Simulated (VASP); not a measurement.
# How biaxial strain in the (111) plane changes Al

How do stress and energy of Al follow biaxial strain in the (111) plane?

Main program and level: VASP 6.6.1; r2SCAN; plane waves and PAW (Al), in the first sound run; inputs show where later runs differ.

Report form: the programs' logs are mostly left out.

## 1. The structure

The structure is cubic, space group Fm-3m (No. 225). Conventional cell: a = 4.050 Å, b = 4.050 Å, c = 4.050 Å, α = 90.00°, β = 90.00°, γ = 90.00°. Nearest to Al lie 12 Al at 2.86 Å.

Structure file:

```xyz
1
Lattice="0.0000 2.0250 2.0250 2.0250 0.0000 2.0250 2.0250 2.0250 0.0000" Properties=species:S:1:pos:R:3 pbc="T T T"
Al    0.0000    0.0000    0.0000
```

## 2. Relax the crystal, r2SCAN

The series starts from the cell that this level prefers, so that zero strain is near zero stress.

This step took 2 runs in a row; the last is shown.

Level: r2SCAN; plane waves and PAW (Al).

The input, INCAR:

```
SYSTEM = Al
PREC = Accurate
ENCUT = 450
EDIFF = 1E-07
NELM = 120
ISMEAR = 1
SIGMA = 0.15
LREAL = .FALSE.
ALGO = Normal
METAGGA = R2SCAN
LASPH = .TRUE.
NBANDS = 7
LORBIT = 11
LWAVE = .FALSE.
LCHARG = .FALSE.
KPAR = 8
IBRION = 2
NSW = 40
ISIF = 3
EDIFFG = -0.005
POTIM = 0.4
```

The input, POSCAR:

```
Al
1.0
    0.0000000000      1.9938882955      1.9938882955
    1.9938882955      0.0000000000      1.9938882955
    1.9938882955      1.9938882955      0.0000000000
Al
1
Direct
    0.0000000000      0.0000000000      0.0000000000
```

The input, KPOINTS:

```
Automatic mesh
0
Gamma
25 25 25
0 0 0
```

Potentials, in the order of the species: Al (PBE family, release 64).

Launch:

```console
> mpirun -np 8 vasp_std
```

Wall time 24 s (8 MPI ranks of Intel Xeon Platinum 8559C (Emerald Rapids), shared host); peak memory 1.1 GiB.

Read from the output:

```
energy(sigma→0) of the program : -6.7386 eV
stress, compression positive   : 0.04 along [111], 0.04 across it (mean), GPa
volume                         : 15.854 Å³
ionic steps                    : 1
```

## 3. Strain along the normal, r2SCAN

One member in full: the plane is strained by 0.5 %, and the strain along the normal is moved by secant steps until the normal stress is under 0.012 GPa or five steps are spent; the atoms relax at each step.

This step took 3 runs, each at a new trial strain with the atoms of the one before; the last is shown.

Level: r2SCAN; plane waves and PAW (Al).

INCAR, as its differences from that of step 2:

```diff
@@ -15,7 +15,7 @@
 LCHARG = .FALSE.
-KPAR = 8
-IBRION = 2
-NSW = 40
-ISIF = 3
-EDIFFG = -0.005
-POTIM = 0.4
+KPAR = 2
+IBRION = 1
+NSW = 25
+ISIF = 2
+EDIFFG = -0.004
+POTIM = 0.3
```

The input, POSCAR:

```
Al
1.0
   -0.0108163430      1.9930413940      1.9930413940
    1.9930413940     -0.0108163430      1.9930413940
    1.9930413940      1.9930413940     -0.0108163430
Al
1
Direct
    0.0000000000      0.0000000000      0.0000000000
```

KPOINTS is that of step 2.

Launch:

```console
> mpirun -np 2 vasp_std
```

Run time: 3.4 min. Hardware: 2 MPI ranks; peak memory 0.42 GiB.

This run gave:

```
energy(sigma→0) of the program : -6.7382 eV
stress, compression positive   : 0.00 along [111], -0.87 across it (mean), GPa
ionic steps                    : 1
```

## 4. The table

The other members went through these steps as far as the tables show, with the same cutoff and, step by step, the same mesh; 27 runs are not shown. The session took 3.3 core hours (wall time by ranks) on a shared machine.

```csv
in-plane strain (%),strain along the normal (%),"in-plane stress, tension positive (GPa)",energy above the unstrained row (meV/atom)
-2.000,1.518,-4.013,7.512
-1.500,1.141,-2.901,4.153
-1.000,0.741,-1.911,1.836
-0.500,0.378,?,?
0,0.024,-0.023,0.000
0.500,-0.314,0.869,0.406
1.000,-0.619,1.748,1.696
1.500,-1.025,2.427,3.824
2.000,-1.484,2.964,6.501
```

## 5. A fit to the known rows

Fitting a parabola to the 8 known rows (e: strain in %) gives stress = − 0.1325 e² + 1.765 e + 0.02899 in GPa; the residuals are 0.049 GPa r.m.s.

At e = -0.5 this predicts -0.887 GPa.

## 6. The withheld row

The calculation gives -0.943 GPa, so the prediction is 0.056 GPa too high, within twice the residual of the fit.

Slopes at zero strain, from cubics through all rows: strain ratio -0.672, stress over strain 184 GPa.

## 7. Outcome

| Property | Result |
| --- | --- |
| error of the predicted stress | 0.056 GPa |
| ratio of normal to in-plane strain | -0.672 |
| biaxial modulus | 184 GPa |

What this shows: As a check, the curvature of the energy gives 182 GPa for the same modulus (energy per volume = M × strain²), 1 % from the slope of the stress. These are static values: temperature and zero-point motion are left out. In a metal the slopes also depend on mesh and smearing, which were held through the series.

[Lines on the potential files, build, host, timing and source positions are cut from VASP's logs without a mark.]

[Logs are printed without paths, hosts, clocks, repeated set-up lines and the standing remarks that a program may print on its own settings, such as how far it seeks lower states.]

[Hosts, paths, dates, database ids (printed as entryN), source tags and the programs' standing remarks are cut or masked in the printed files.]

[In band tables of VASP the shares of atoms and orbitals are scaled to a sum of 1 inside the atoms' spheres.]
